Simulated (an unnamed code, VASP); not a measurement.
## Cross-check of WS2 (2H WS2 monolayer) between VASP and the unnamed code

Wanted: the spread between two codes on one cell, functional and k mesh. The structure shown is the end of the unnamed-code relaxation below.

Calculated with the unnamed code; plane waves, with VASP 6.6.1 beside it; PBE.

## 1. The starting structure

The cell holds 3 atoms: 1 W and 2 S. Its edges and angles: a = 3.188 Å, b = 3.188 Å, c = 16.460 Å, α = 90.0°, β = 90.0°, γ = 120.0°. As first built, before any earlier steps moved the atoms or strained the cell (in the runner's words): own sheet built from covalent radii; start for a relaxation. Vacuum lies along c.

## 2. The unnamed code: relaxation, PBE

The unnamed code runs on its PAW soft_1 files.

This run makes the geometry at which the two programs are then compared.

input.yaml reads:

```yaml
crystal:
  lattice:
    - [3.1881700305, 0.0, 0.0]
    - [-1.5940850152, 2.761036238, 0.0]
    - [0.0, 0.0, 16.46]
  atoms:
    - { symbol: W, position: [0.0, 0.0, 0.5] }
    - { symbol: S, position: [0.3333333333, 0.6666666667, 0.5954464019] }
    - { symbol: S, position: [0.3333333333, 0.6666666667, 0.4045535981] }
kpoints:
  mp_grid: { grid: [9, 9, 1] }
scf:
  occupations: { method: fermi_dirac, width: 0.05 }
  max_iter: 100
  lower_state_search: "off"
hamiltonian:
  xc: pbe
  pseudopotentials: { kind: paw, paw: { folder: soft_1 } }
relax:
  adjacent_minimum: "off"
  f_tol: 0.01
  max_steps: 60
  cell: { fix: [c, alpha, beta] }
```

Launch:

```console
dft run input.yaml --threads 4 --pin off --max-ram 10240MiB --backend cpu --events-out ev --progress --plain --runs-dir out
```

Numbers of over 12 decimals in the logs are rounded to 6 here.

The program printed:

```text
Engine: dft, x86_64-unknown-linux-gnu
Pseudopotentials: kind: paw
Pseudopotential: W, paw, valence charge 14, recommended cutoff 420 eV (normal), soft_1/W.paw
Pseudopotential: S, paw, valence charge 6, recommended cutoff 420 eV (normal), soft_1/S.paw
Functional definition: PBE
  parameter kappa = 0.804
  parameter beta = 0.066725
  exchange = pbe_x(kappa = kappa, mu = beta*pi^2/3)
  correlation = pbe_c(beta = beta)
Crystal: 3 atoms, lattice volume = 144.892 Å³
Basis set: ecut = 420 eV, 2875 PW (Γ), exchange–correlation on 48×48×240 points (8 copies of the dense FFT grid, shifted against one another)
Bands: 17, of which v1, the nominal top of the filled ones, is band 13 counted from 1 (12 counted from 0)
Symmetry: 12 space group operations
Space group: P-6m2 (ITA 187), of the structure as read, at distance tolerance 5.3e-5 Å
k-points: 12 of 81 (time reversal used)
Non-local potential: W, projectors of the file, l = 0: 3, l = 1: 2, l = 2: 2, l = 3: 1
Non-local potential: S, projectors of the file, l = 0: 2, l = 1: 2, l = 2: 1
PAW form: soft (Blöchl's): semilocal exchange-correlation on the pseudo side does not see the compensation charge
PAW one-centre angular grid: W, 590 points (default); XC on 64 Gauss nodes
PAW one-centre angular grid: S, 110 points (default); XC on 64 Gauss nodes
Initial density: superposition of atomic densities (neutral atoms: chi_scale 0, normalization atom)
Initial wavefunctions: pseudopotential atomic-orbital guess
Functional: x = pbe(κ = 0.804, μ = 0.219515), c = pbe(β = 0.066725)
SCF iter   1: F=—  HF=-12192.952807 eV  |F-HF|=—  |Δ(HF+E_count)|=         —  Δρ=2.92e-2  dr2=1.42e0  ethr=3.10e-3  ⟨swp⟩=10.2  Hψ=1567  notcnv=0
preconditioner: auto → none  [insulator: Δε(μ)=1.744 eV  Ē_g=9.007 eV  σ=0.050 eV  W_gap=1.00  n_scr=10 (ndim 8)  ℏωp=13.1 eV  f_vac=0.588  D(μ)=0.00/eV (n_scr^D=0)  ε∞_Penn≈3.1]
SCF iter   2: F=—  HF=-12192.616255 eV  |F-HF|=—  |Δ(HF+E_count)|=   3.37e-1  Δρ=1.46e-2  dr2=5.05e-1  ethr=3.10e-3  ⟨swp⟩=3.8  Hψ=598  notcnv=0
SCF iter   3: F=—  HF=-12192.637112 eV  |F-HF|=—  |Δ(HF+E_count)|=   2.09e-2  Δρ=1.24e-2  dr2=6.53e-1  ethr=1.94e-3  ⟨swp⟩=3.1  Hψ=389  notcnv=0
SCF iter   4: F=—  HF=-12192.535563 eV  |F-HF|=—  |Δ(HF+E_count)|=   1.02e-1  Δρ=4.67e-3  dr2=1.75e-2  ethr=1.94e-3  ⟨swp⟩=3.0  Hψ=377  notcnv=0
SCF iter   5: F=—  HF=-12192.533905 eV  |F-HF|=—  |Δ(HF+E_count)|=   1.66e-3  Δρ=6.46e-4  dr2=4.01e-4  ethr=6.72e-5  ⟨swp⟩=2.0  Hψ=329  notcnv=0
SCF iter   6: F=—  HF=-12192.533986 eV  |F-HF|=—  |Δ(HF+E_count)|=   8.03e-5  Δρ=1.75e-4  dr2=1.90e-5  ethr=1.54e-6  ⟨swp⟩=2.4  Hψ=367  notcnv=0
SCF iter   7: F=—  HF=-12192.533930 eV  |F-HF|=—  |Δ(HF+E_count)|=   5.55e-5  Δρ=4.51e-5  dr2=7.11e-6  ethr=7.30e-8  ⟨swp⟩=2.1  Hψ=358  notcnv=0
SCF iter   8: F=—  HF=-12192.533929 eV  |F-HF|=—  |Δ(HF+E_count)|=   1.25e-6  Δρ=7.45e-6  dr2=1.40e-7  ethr=2.73e-8  ⟨swp⟩=2.0  Hψ=253  notcnv=0
SCF iter   9: F=-12192.533929 eV  HF=-12192.533929 eV  |F-HF|=1.03e-8  |Δ(HF+E_count)|=   6.93e-9  Δρ=2.04e-6  dr2=1.23e-8  ethr=3.85e-10  ⟨swp⟩=6.0  Hψ=844  notcnv=0
SCF 1 converged in 9 iterations: F = -12192.533929 eV  dr2 = 1.23e-8
  greatest PAW one-centre occupation: 0.999 electrons in one spin orbital (limit 2), on the W atom at site 0 (counted from 0), in its partial waves of l = 0
relax step   1: F+E_penalty+E_count = -12192.53392873 eV  Δ(F+E_penalty+E_count) = +0.000e0 eV  max|allowed force component| = 1.441e-3 eV/Å  Δτ_max = 0.0000 Å  P = -0.017 GPa  Ω = 144.892 Å³  fix = [c, alpha, beta]  reactions: c -0.005 GPa  (9 SCF iters, dr2 threshold 1.00e-7 eV, accepted)
Initial density: handed on by an earlier stage of this run
Initial wavefunctions: pseudopotential atomic-orbital guess (no wavefunctions were taken with the density)
iter 1 solved again at ethr=2.47e-6 eV; its pass at ethr=3.10e-3 eV (dr2=6.42e-4 eV) is discarded
SCF iter   1: F=—  HF=-12192.533987 eV  |F-HF|=—  |Δ(HF+E_count)|=         —  Δρ=1.91e-6  dr2=4.53e-9  ethr=2.47e-6  ⟨swp⟩=4.0  Hψ=2243  notcnv=0
eigensolver tolerance schedule: the retry pair's looser diagonalisation over-reported the residual by 141640.09 of it (diagonalisation noise at an unbounded share of the residual, at the tolerance the schedule requests for it); recorded, not acted on — ethr = c·dr2/N_el stays at c = 1.0e-1
preconditioner: auto → none  [insulator: Δε(μ)=1.807 eV  Ē_g=8.678 eV  σ=0.050 eV  W_gap=1.00  n_scr=10 (ndim 8)  ℏωp=13.1 eV  f_vac=0.599  D(μ)=0.00/eV (n_scr^D=0)  ε∞_Penn≈3.3]
SCF iter   2: F=—  HF=-12192.533929 eV  |F-HF|=—  |Δ(HF+E_count)|=   5.80e-5  Δρ=1.47e-6  dr2=5.10e-9  ethr=1.74e-11  ⟨swp⟩=4.9  Hψ=695  notcnv=0
SCF iter   3: F=—  HF=-12192.533929 eV  |F-HF|=—  |Δ(HF+E_count)|=  6.73e-10  Δρ=7.68e-7  dr2=2.74e-9  ethr=1.74e-11  ⟨swp⟩=2.1  Hψ=297  notcnv=0
SCF iter   4: F=—  HF=-12192.533929 eV  |F-HF|=—  |Δ(HF+E_count)|=  3.31e-10  Δρ=3.33e-7  dr2=3.42e-10  ethr=1.05e-11  ⟨swp⟩=2.0  Hψ=287  notcnv=0
SCF iter   5: F=—  HF=-12192.533929 eV  |F-HF|=—  |Δ(HF+E_count)|=  8.19e-11  Δρ=1.86e-7  dr2=8.87e-11  ethr=1.32e-12  ⟨swp⟩=2.4  Hψ=322  notcnv=0
SCF iter   6: F=-12192.533929 eV  HF=-12192.533929 eV  |F-HF|=1.82e-12  |Δ(HF+E_count)|=  1.46e-11  Δρ=5.29e-8  dr2=9.09e-12  ethr=1.00e-12  ⟨swp⟩=6.9  Hψ=1191  notcnv=0
SCF 2 converged in 6 iterations: F = -12192.533929 eV  dr2 = 9.09e-12
relax step   2: F+E_penalty+E_count = -12192.53392874 eV  Δ(F+E_penalty+E_count) = -7.289e-9 eV  max|allowed force component| = 1.425e-3 eV/Å  Δτ_max = 0.0000 Å  P = -0.017 GPa  Ω = 144.892 Å³  fix = [c, alpha, beta]  reactions: c -0.005 GPa  stress off target by 2.36e-2 GPa on what of the cell is left free  SCF on the basis re-selected at this cell (its energy is not comparable with the rows above)  (6 SCF iters)
basis re-selected at this cell: Δ(F+E_penalty+E_count) = -7.289e-9 eV, ΔP = +0.000 GPa vs the last step (what re-selecting the basis moved, of the pressure what is left beyond the Pulay correction that the steps carried, after the strain that the cell walked since its last selection, with what the two solves' SCF thresholds leave and, on support functions, any second-order correction that the steps lacked; it is no m [...]
SCF converged after 6 iterations
Free energy (F): -12192.533929 eV
Harris-Foulkes:  -12192.533929 eV  (|F-HF|=1.82e-12)
Internal energy: -12192.533929 eV  (E = F + TS)
E sigma→0 (E₀):  -12192.533929 eV
Fermi energy:    1.350981 eV
--- Per-component energies (eV) ---
  E_band       = -462.267375
  E_kinetic    = 632.844200
  E_local      = -11751.665848  (includes V_loc(G=0)·N_el)
  E_nonlocal   = 43.732054
  E_hartree    = 5595.306197
  E_xc         = -445.381239
  E_vxc        = -396.660443  (∫ρ·V_xc dr)
  E_paw        = -9794.593098  (= ΣΔE_a)
  E_vpaw       = -181.130101  (= ΣTr[D̂ρ^β])
  E_aug_tail   = 0.000154  (compensation charges beyond the density's cutoff)
  E_ewald      = 3527.223652
  E_smearing   = -0.000000  (= −TS)
  E_closure    = 0.000000  (closes the sum)
  Σ components = -12192.533929   (vs F -12192.533929, Δ=0.00e0)
--- Forces (eV/Å), atoms counted from 1 ---
  atom   1  W      0.00000000    -0.00000000    -0.00000000
  atom   2  S      0.00000000    -0.00000000    -0.00142539
  atom   3  S      0.00000000    -0.00000000     0.00142539
  max |Σ_I F_I| component: 6.94e-17 eV/Å
--- Stress (GPa, compression-positive) ---
       -0.023568       0.000000       0.000000
        0.000000      -0.023568      -0.000000
        0.000000      -0.000000      -0.004791
  P = ⅓ Tr σ = -0.0173 GPa (-0.173 kbar)
--- Relaxed structure (1 steps of the walk, 1 accepted, 1 SCFs on fresh bases) ---
  F+E_penalty+E_count = -12192.53392874 eV   max|allowed force component| = 1.425e-3 eV/Å   (the final SCF, on the basis selected at the relaxed cell)
  cell:  # Å, volume = 144.8917 Å³
    - [3.188170, -2.8867510722454393e-11, 0.0]
    - [-1.594085, 2.761036, 0.0]
    - [0.0, 0.0, 16.46]
  atoms:
    - { symbol: W, position: [0, -2.878355989888597e-17, 0.5] }
    - { symbol: S, position: [0.333333, 0.666667, 0.5954464019] }
    - { symbol: S, position: [0.333333, 0.666667, 0.4045535981] }
```

It took 1.4 s on 4 threads of Intel Xeon Platinum 8375C at 2.90GHz (Ice Lake), shared host; peak memory 0.42 GiB.

## 3. VASP: single point, PBE

The same cell, functional, mesh and smearing now go to VASP, with its own data sets.

Lines of VASP's logs that name or quote its potential files are left out.

INCAR reads:

```
SYSTEM = WS2
PREC = Accurate
ENCUT = 600
EDIFF = 1E-06
NELM = 120
ISMEAR = -1
SIGMA = 0.05
LREAL = .FALSE.
ALGO = Normal
GGA = PE
NBANDS = 15
LASPH = .TRUE.
LORBIT = 11
LWAVE = .FALSE.
LCHARG = .FALSE.
ISIF = 2
GGA_COMPAT = .FALSE.
EFERMI = MIDGAP
```

POSCAR reads:

```
WS2
1.0
    3.1881700305      0.0000000000      0.0000000000
   -1.5940850152      2.7610362380      0.0000000000
    0.0000000000      0.0000000000     16.4600000000
W S
1 2
Direct
    0.0000000000      0.0000000000      0.5000000000
    0.3333333333      0.6666666667      0.5954464019
    0.3333333333      0.6666666667      0.4045535981
```

KPOINTS reads:

```
Automatic mesh
0
Gamma
9 9 1
0 0 0
```

The projector-augmented-wave data sets are W and S (PBE family, release 64).

Launch:

```console
mpirun -np 1 vasp_std
```

The program printed:

```text
[banner, memory and clock lines left out]
running    1 mpi-ranks, on    1 nodes
 distrk:  each k-point on    1 cores,    1 groups
 distr:  one band on    1 cores,    1 groups

 POSCAR found type information on POSCAR W S
 POSCAR found :  2 types and       3 ions
 LDA part: xc-table for (Slater+PW92), standard interpolation
 POSCAR, INCAR and KPOINTS ok, starting setup
 FFT: planning ... GRIDC
 FFT: planning ... GRID_SOFT
 FFT: planning ... GRID
 WAVECAR not read
 entering main loop
       N       E                     dE             d eps       ncg     rms          rms(c)
DAV:   1     0.125524870277E+03    0.12552E+03   -0.69923E+03   360   0.103E+03
DAV:   2    -0.117981186568E+02   -0.13732E+03   -0.12691E+03   581   0.197E+02
DAV:   3    -0.249457175633E+02   -0.13148E+02   -0.12993E+02   507   0.677E+01
DAV:   4    -0.252065175918E+02   -0.26080E+00   -0.26023E+00   459   0.113E+01
DAV:   5    -0.252141821764E+02   -0.76646E-02   -0.76632E-02   515   0.185E+00    0.270E+01
DAV:   6    -0.239462236911E+02    0.12680E+01   -0.36166E+00   547   0.138E+01    0.117E+01
DAV:   7    -0.238052232253E+02    0.14100E+00   -0.11085E+00   451   0.857E+00    0.608E+00
DAV:   8    -0.237287727826E+02    0.76450E-01   -0.15761E-01   507   0.341E+00    0.911E-01
DAV:   9    -0.237271979336E+02    0.15748E-02   -0.26070E-02   507   0.112E+00    0.461E-01
DAV:  10    -0.237254599934E+02    0.17379E-02   -0.66025E-03   493   0.570E-01    0.206E-01
DAV:  11    -0.237253408406E+02    0.11915E-03   -0.54116E-04   493   0.189E-01    0.664E-02
DAV:  12    -0.237251107878E+02    0.23005E-03   -0.22525E-04   493   0.917E-02    0.387E-02
DAV:  13    -0.237250830739E+02    0.27714E-04   -0.50743E-05   465   0.391E-02    0.229E-02
DAV:  14    -0.237251674279E+02   -0.84354E-04   -0.37894E-05   402   0.302E-02    0.347E-02
DAV:  15    -0.237251717199E+02   -0.42920E-05   -0.89454E-06   479   0.181E-02    0.623E-03
DAV:  16    -0.237252261939E+02   -0.54474E-04   -0.81218E-06   486   0.116E-02    0.104E-02
DAV:  17    -0.237252397401E+02   -0.13546E-04   -0.62186E-07   435   0.519E-03    0.320E-03
DAV:  18    -0.237252843427E+02   -0.44603E-04   -0.31427E-06   400   0.612E-03    0.194E-03
DAV:  19    -0.237252883912E+02   -0.40485E-05   -0.11984E-07   383   0.177E-03    0.136E-03
DAV:  20    -0.237252947984E+02   -0.64072E-05   -0.53734E-07   323   0.199E-03    0.790E-04
DAV:  21    -0.237252949934E+02   -0.19498E-06   -0.20170E-08   362   0.690E-04
   1 F= -.23725295E+02 E0= -.23725295E+02  d E =-.165930E-08
```

OUTCAR, selected parts (step 3):

```text
ion  position               nearest neighbor table
   1  0.000  0.000  0.500-   2 2.42   3 2.42   2 2.42   3 2.42   2 2.42   3 2.42
   2  0.333  0.667  0.595-   1 2.42   1 2.42   1 2.42
   3  0.333  0.667  0.405-   1 2.42   1 2.42   1 2.42

  LATTYP: Found a hexagonal cell.
 ALAT       =     3.1881700305
 C/A-ratio  =     5.1628363113

 Subroutine GETGRP returns: Found 12 space group operations
 (whereof 12 operations were pure point group operations)

The static configuration has the point symmetry D_3h.

 Found     12 irreducible k-points:

   k-points           NKPTS =     12   k-points in BZ     NKDIM =     12   number of bands    NBANDS=     15

   dimension x,y,z NGX =    28 NGY =   28 NGZ =  140
   dimension x,y,z NGXF=    56 NGYF=   56 NGZF=  280

   ENCUT  =  600.0 eV  44.10 Ry    6.64 a.u.   6.37  6.37 32.87*2*pi/ulx,y,z

   NELECT =      18.0000    total number of electrons

 k-points in reciprocal lattice and weights: Automatic mesh
   0.00000000  0.00000000  0.00000000       0.012
   0.11111111  0.00000000  0.00000000       0.074
   0.22222222 -0.00000000  0.00000000       0.074
   0.33333333  0.00000000  0.00000000       0.074
   0.44444444 -0.00000000  0.00000000       0.074
   0.11111111  0.11111111  0.00000000       0.074
   0.22222222  0.11111111  0.00000000       0.148
   0.33333333  0.11111111  0.00000000       0.148
   0.44444444  0.11111111  0.00000000       0.074
   0.22222222  0.22222222  0.00000000       0.074
   0.33333333  0.22222222  0.00000000       0.148
   0.33333333  0.33333333  0.00000000       0.025

 average (electrostatic) potential at core
       1 -47.2458       2 -92.9457       3 -92.9457

 E-fermi :  -0.5855

 k-point     1 :       0.0000    0.0000    0.0000
  band No.  band energies     occupation
    ...
      5      -4.3233      2.00000
      6      -3.5790      2.00000
      7      -3.0978      2.00000
      8      -3.0978      2.00000
      9      -1.5446      2.00000
     10       1.3826      0.00000
     11       1.3826      0.00000
     12       1.5276      0.00000
     13       1.5276      0.00000
     14       3.4588      0.00000
    ...

 k-point     2 :       0.1111    0.0000    0.0000
  band No.  band energies     occupation
    ...
      5      -4.1828      2.00000
      6      -4.1293      2.00000
      7      -3.3979      2.00000
      8      -2.8551      2.00000
      9      -1.6605      2.00000
     10       1.1039      0.00000
     11       1.2510      0.00000
     12       1.3584      0.00000
     13       1.7344      0.00000
     14       3.8763      0.00000
    ...

 k-point     3 :       0.2222   -0.0000    0.0000
  band No.  band energies     occupation
    ...
      5      -5.0794      2.00000
      6      -4.0021      2.00000
      7      -3.6330      2.00000
      8      -3.0415      2.00000
      9      -2.1785      2.00000
     10       0.7856      0.00000
     11       1.0756      0.00000
     12       1.5022      0.00000
     13       2.4127      0.00000
     14       4.5810      0.00000
    ...

  Total       -0.2665163     -0.2665163     -0.2191595     -0.0000000      0.0000000      0.0000000
  in kB       -2.9470735     -2.9470735     -2.4234132     -0.0000000      0.0000000      0.0000000
  external PRESSURE =      -2.7725200 kB  Pullay stress =       0.0000000 kB

  energy-cutoff  :      600.00
  volume of cell :      144.89
      direct lattice vectors                 reciprocal lattice vectors
     3.188170030  0.000000000  0.000000000     0.313659557  0.181091430  0.000000000
    -1.594085015  2.761036238  0.000000000     0.000000000  0.362182860  0.000000000
     0.000000000  0.000000000 16.460000000     0.000000000  0.000000000  0.060753341

 POSITION                                       TOTAL-FORCE (eV/Angst)
 -----------------------------------------------------------------------------------
      0.00000      0.00000      8.23000        -0.000000     -0.000000     -0.000000
     -0.00000      1.84069      9.80105        -0.000000     -0.000000     -0.067086
     -0.00000      1.84069      6.65895         0.000000      0.000000      0.067086
 -----------------------------------------------------------------------------------
    total drift:                                0.000000     -0.000000     -0.000000

  FREE ENERGIE OF THE ION-ELECTRON SYSTEM (eV)
  ---------------------------------------------------
  free  energy   TOTEN  =       -23.7252949934 eV

  energy  without entropy=      -23.7252949917  energy(sigma->0) =      -23.72529499

 total charge
# of ion       s       p       d       tot
------------------------------------------
    1        0.558   0.696   4.207   5.462
    2        1.358   2.355   0.000   3.714
    3        1.358   2.355   0.000   3.714
--------------------------------------------------
tot          3.275   5.407   4.207  12.889

[... 3 further parts left out ...]
```

This run has no spin polarisation, so a moment on W, if there is one, isn't seen. The data set W keeps the semicore shell frozen, which is cheaper and a little less accurate.

## 4. Side by side

Known differences besides the potentials themselves: the data sets hold 26 valence electrons in the unnamed code (on its PAW soft_1 files) and 18 in VASP; the cutoff is 420 eV in the unnamed code and 600 eV in VASP; the unnamed code's pressure holds a Pulay correction, VASP's none. Total energies have different zeros and are not compared.

Both answers:

```
              quantity  unnamed  VASP  difference
        pressure (GPa)   -0.02  -0.28       +0.26
gap on the k mesh (eV)   1.807  1.800      +0.008
```

Forces (eV/Å; atoms numbered as in POSCAR):

```
atom       unnamed x, y, z          VASP x, y, z
  W1   0.000, 0.000, 0.000   0.000, 0.000, 0.000
  S2  0.000, 0.000, -0.001  0.000, 0.000, -0.067
  S3   0.000, 0.000, 0.001   0.000, 0.000, 0.067
```

The forces differ by 31 meV/Å r.m.s., where the r.m.s. force is 0.001 eV/Å in the unnamed code and 0.032 eV/Å in VASP: the atoms lie near their places of rest in the unnamed code, so a percentage would say little (all taken over all components). A gap on the mesh is an upper bound, since the band edges may lie between its points; neither run holds spin-orbit coupling, which can move the band edges of a compound of W. Where the cell holds vacuum, a pressure given here is an average over it and none of the material.

## 5. Summary of results

```json
{
 "r.m.s. force difference (single point, PBE)": "31 meV/Å"
}
```

In words: The r.m.s. force difference is 31 meV/Å (single point, PBE), beyond the 12 meV/Å picked in this series as the mark of a large difference. The data sets hold unlike numbers of valence electrons (26 in the unnamed code and 18 in VASP), so part of the differences may come from the potentials. What causes the difference of the single point, PBE pair stays open here. How closely two codes agree says nothing of how well the functional describes the real material.

[Lines on the potential files, build, host, timing and source positions are cut from VASP's logs without a mark.]

[Logs are printed without paths, hosts, clocks, repeated set-up lines and the standing remarks that a program may print on its own settings, such as how far it seeks lower states.]

[Hosts, paths, dates, database ids (printed as entryN), source tags and the programs' standing remarks are cut or masked in the printed files.]

[VASP runs that did not converge can be left out without a line of their own.]
